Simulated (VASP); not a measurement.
# Ir3Ru4 (an interface model) in VASP: relaxation of the atoms with PBE

Aim: the relaxation of the atoms of Ir3Ru4 (an interface model) with PBE.

Everything below comes from runs of VASP 6.6.1. Logs are shortened: lines on timing, memory, paths and dates and some standing lists are left out, and cuts for length are marked.

## (1) Starting point

The cell holds a interface, 7 atoms: a = 2.719 Å, b = 2.719 Å, c = 25.752 Å, α = 90.00°, β = 90.00°, γ = 120.00°.

The cell was built by a generator and needn't be a form met in nature.

## (2) Relaxation of the atoms, PBE

File INCAR:

```
SYSTEM = Ir3Ru4
  ALGO = Fast
  DIPOL = 0.5 0.5 0.496
  EDIFF = 1E-6
  EDIFFG = -0.02
  ENCUT = 240
  GGA = PE
  IBRION = 2
  IDIPOL = 3
  ISIF = 2
  ISMEAR = 1
  KPAR = 2
  LASPH = .TRUE.
  LCHARG = .FALSE.
  LDIPOL = .TRUE.
  LREAL = .FALSE.
  LWAVE = .FALSE.
  NELM = 120
  NSW = 90
  PREC = Accurate
  SIGMA = 0.1
```

File KPOINTS:

```
k-points
0
G
  14 14 1
  0 0 0
```

File POSCAR:

```
Ir3Ru4
1.0
    2.7193470000      0.0000000000      0.0000000000
   -1.3596735000      2.3550235400      0.0000000000
    0.0000000000      0.0000000000     25.7524302000
Ru Ir
4 3
Selective dynamics
Direct
    0.3333330000      0.6666670000      0.2329877200  F F F
    0.6666670000      0.3333330000      0.3164044300  T T T
    0.3333330000      0.6666670000      0.3998211400  T T T
    0.6666670000      0.3333330000      0.4832378500  T T T
    0.6666670000      0.3333330000      0.5919654600  T T T
    0.3333340000      0.6666660000      0.6794908300  T T T
    0.0000000000      1.0000000000      0.7670122800  T T T
```

Potentials or basis: VASP PAW PBE potentials, release 64 (Ru_pv, Ir).

Launch:

```bash
$ cat potpaw_PBE.64/Ru_pv/POTCAR potpaw_PBE.64/Ir/POTCAR > POTCAR
$ mpirun -np 2 vasp_std > vasp.out
```

OUTCAR:

```text
SYSTEM = Ir3Ru4
   EDIFF = 1E-6
   EDIFFG = -0.02
   ENCUT = 240
   GGA = PE
   IBRION = 2
   ISIF = 2
   ISMEAR = 1
   LASPH = .TRUE.
   LREAL = .FALSE.
   NELM = 120
   NSW = 90
   PREC = Accurate

 ion  position               nearest neighbor table
   1  0.333  0.667  0.233-   2 2.66   2 2.66   2 2.66
   2  0.667  0.333  0.316-   1 2.66   3 2.66   1 2.66   3 2.66   1 2.66   3 2.66
   3  0.333  0.667  0.400-   2 2.66   4 2.66   2 2.66   4 2.66   2 2.66   4 2.66
   4  0.667  0.333  0.483-   3 2.66   3 2.66   3 2.66   5 2.80
   5  0.667  0.333  0.592-   6 2.75   6 2.75   6 2.75   4 2.80
   6  0.333  0.667  0.679-   7 2.75   7 2.75   7 2.75   5 2.75   5 2.75   5 2.75
   7  0.000  0.000  0.767-   6 2.75   6 2.75   6 2.75

  LATTYP: Found a hexagonal cell.
 ALAT       =     2.7193470000
 C/A-ratio  =     9.4700787358

  Lattice vectors:

 A1 = (   2.7193470000,   0.0000000000,   0.0000000000)
 A2 = (  -1.3596735000,   2.3550235400,   0.0000000000)
 A3 = (   0.0000000000,   0.0000000000,  25.7524302000)

Analysis of symmetry for initial positions (statically):
=====================================================================
 Subroutine PRICEL returns:
 Original cell was already a primitive cell.

 Routine SETGRP: Setting up the symmetry group for a
 hexagonal supercell.

 Subroutine GETGRP returns: Found  6 space group operations
 (whereof  6 operations were pure point group operations)
 out of a pool of 24 trial point group operations.

The static configuration has the point symmetry C_3v.

Analysis of symmetry for dynamics (positions and initial velocities):
=====================================================================
 Subroutine PRICEL returns:
 Original cell was already a primitive cell.

 Routine SETGRP: Setting up the symmetry group for a
 hexagonal supercell.

 Subroutine GETGRP returns: Found  6 space group operations
 (whereof  6 operations were pure point group operations)
 out of a pool of 24 trial point group operations.

The dynamic configuration has the point symmetry C_3v.

Analysis of constrained symmetry for selective dynamics:
=====================================================================
 Subroutine PRICEL returns:
 Original cell was already a primitive cell.

[... 146 lines left out ...]
   LRPA    =     F    only Hartree local field effects (RPA)
 conjugate gradient relaxation of ions
 non-spin polarized calculation
 RMM-DIIS sequential band-by-band and
 Methfessel and Paxton  Order N= 1 SIGMA  =   0.10
  energy-cutoff  :      240.00
  volume of cell :      164.92
 maximum number of plane-waves:      1432
 NGX is ok and might be reduce to    14
   NGX =  7   NGY =  7   NGZ = 65

--------------------------------------- Ionic step        1  -------------------------------------------

 number of electron      82.9999959 magnetization

 Free energy of the ion-electron system (eV)
  ---------------------------------------------------
  ext. energy  EPLUGINS =         0.00000000
  ---------------------------------------------------
  free energy    TOTEN  =       -60.61017782 eV

  energy without entropy =      -60.60731230  energy(sigma->0) =      -60.60922265

------------------------ aborting loop because EDIFF is reached ----------------------------------------

  FORCE on cell =-STRESS in cart. coord.  units (eV):
  Direction    XX          YY          ZZ          XY          YZ          ZX
  --------------------------------------------------------------------------------------
  -------------------------------------------------------------------------------------
  Total       -9.3373306     -9.3373303    -13.1593252      0.0000000      0.0000000      0.0000000
  in kB      -90.7100109    -90.7100075   -127.8398054      0.0000000      0.0000000      0.0000000
  external PRESSURE =    -103.0866079 kB  Pullay stress =       0.0000000 kB
[... 104 lines left out ...]
  FREE ENERGIE OF THE ION-ELECTRON SYSTEM (eV)
  ---------------------------------------------------
  free  energy   TOTEN  =       -60.6893067902 eV

  energy  without entropy=      -60.6857291137  energy(sigma->0) =      -60.68811423

 dipolmoment           0.000000      0.000000     -0.002272 electrons x Angstroem

 vacuum level on the upper side and lower side of the slab       (xc-potential included)         0.027        -0.510

[... ionic steps 4 to 24 ...]

--------------------------------------- Ionic step       25  -------------------------------------------

 number of electron      82.9999972 magnetization

------------------------ aborting loop because EDIFF is reached ----------------------------------------
[... 77 lines left out ...]
--------------------------------------- Ionic step       27  -------------------------------------------

 number of electron      82.9999973 magnetization

 dipolmoment           0.000000      0.000000      0.017834 electrons x Angstroem

 Free energy of the ion-electron system (eV)
  ---------------------------------------------------
  ext. energy  EPLUGINS =         0.00000000
  ---------------------------------------------------
  free energy    TOTEN  =       -60.87883671 eV

  energy without entropy =      -60.87459138  energy(sigma->0) =      -60.87742160

 E-fermi :   4.7267     XC(G=0):  -9.1290

 val. band max:        4.7149385457   @ k =   0.3571   0.0714   0.0000
 cond. band min:       4.7286193823   @ k =   0.4286   0.0714   0.0000
 fundamental gap:      0.0136808366
 Fermi energy:         4.7267250956

 k-point     1 :       0.0000    0.0000    0.0000
  band No.  band energies     occupation
      1     -38.8756      2.00000
      2     -38.4487      2.00000
      3     -38.1072      2.00000
      4     -38.1072      2.00000
      5     -37.9906      2.00000
      6     -37.8954      2.00000
[... 1237 lines left out ...]
     48      10.2238      0.00000
     49      10.2691      0.00000

------------------------ aborting loop because EDIFF is reached ----------------------------------------

 vacuum level on the upper side and lower side of the slab       (xc-potential included)        -0.049        -0.577

  FORCE on cell =-STRESS in cart. coord.  units (eV):
  Direction    XX          YY          ZZ          XY          YZ          ZX
  --------------------------------------------------------------------------------------
  -------------------------------------------------------------------------------------
  Total       -7.0677617     -7.0677614     -4.4697657     -0.0000000     -0.0000000      0.0000000
  in kB      -68.6616729    -68.6616703    -43.4227419     -0.0000000     -0.0000000      0.0000000
  external PRESSURE =     -60.2486950 kB  Pullay stress =       0.0000000 kB
[... 22 lines left out ...]
  FREE ENERGIE OF THE ION-ELECTRON SYSTEM (eV)
  ---------------------------------------------------
  free  energy   TOTEN  =       -60.8788367104 eV

  energy  without entropy=      -60.8745913809  energy(sigma->0) =      -60.87742160

 reached required accuracy - stopping structural energy minimisation

 vacuum level on the upper side and lower side of the slab         9.937         9.399
```

OSZICAR:

```text
N       E                     dE             d eps       ncg     rms          rms(c)
DAV:   1     0.534346293975E+03    0.53435E+03   -0.34202E+04  3120   0.944E+02
[... 477 lines left out ...]
RMM:   4    -0.608788934177E+02   -0.21905E-04   -0.15821E-04  2893   0.502E-02    0.684E-02
RMM:   5    -0.608788747300E+02    0.18688E-04   -0.35302E-05  2475   0.219E-02    0.507E-02
RMM:   6    -0.608788474589E+02    0.27271E-04   -0.11730E-05  2137   0.136E-02    0.329E-02
RMM:   7    -0.608788416571E+02    0.58018E-05   -0.29665E-05  2657   0.181E-02    0.180E-02
RMM:   8    -0.608788395692E+02    0.20880E-05   -0.15200E-05  2391   0.142E-02    0.121E-02
RMM:   9    -0.608788363862E+02    0.31830E-05   -0.29531E-06  1613   0.755E-03    0.624E-03
RMM:  10    -0.608788367104E+02   -0.32426E-06   -0.69174E-07  1270   0.456E-03
  27 F= -.60878837E+02 E0= -.60877422E+02  d E =-.654795E-04
```

It took 16 min on 2 MPI ranks of Intel Xeon Platinum 8375C at 2.90GHz (Ice Lake), shared host; peak memory 0.19 GiB.

What came out:

```yaml
Free_energy: -60.8788 eV
Energy_gained_by_relaxing: 38.4 meV/atom
Ionic_steps: 27
Band_gap_on_the_k_mesh: none (metal or under the smearing width)
```

The path:
```csv
step,energy change (eV),largest force (eV/Å),pressure (GPa)
1,0.0000,0.6188,-10.31
2,-0.0468,0.5260,-10.40
3,-0.0791,0.7412,-10.20
4,-0.1116,0.5393,-10.26
5,-0.1249,0.5410,-10.18
6,-0.1553,0.7425,-9.93
7,-0.1658,0.9104,-9.56
8,-0.1793,0.8668,-9.16
9,-0.1858,0.8155,-8.64
10,-0.1948,0.7630,-8.51
11,-0.2174,0.5972,-8.14
12,-0.2413,0.4713,-7.28
13,-0.2593,0.1934,-7.01
14,-0.2618,0.2016,-6.84
15,-0.2650,0.1630,-6.56
16,-0.2656,0.1657,-6.39
17,-0.2675,0.1187,-6.18
18,-0.2676,0.0872,-6.23
19,-0.2682,0.0515,-6.22
20,-0.2682,0.0522,-6.22
21,-0.2684,0.0419,-6.18
22,-0.2684,0.0417,-6.18
23,-0.2685,0.0449,-6.13
24,-0.2685,0.0470,-6.08
25,-0.2686,0.0404,-6.05
26,-0.2686,0.0392,-6.04
27,-0.2687,0.0349,-6.02
```

Final structure:
```
Ru Ir
1.0
     2.71935    0.00000    0.00000
    -1.35967    2.35502    0.00000
     0.00000    0.00000   25.75243
Ru Ir
4 3
Direct
  0.33333 0.66667 0.23299
  0.66667 0.33333 0.31385
  0.33333 0.66667 0.39665
  0.66667 0.33333 0.47923
  0.66667 0.33333 0.57663
  0.33333 0.66667 0.66277
  0.00000 0.00000 0.74886
```

Caveat: the cutoff is under 1.25 times the usual one of these potentials, so pressure, stress and relaxed cells hold a basis-set (Pulay) error. The run has no spin-orbit coupling, so splittings on Ir are missing.
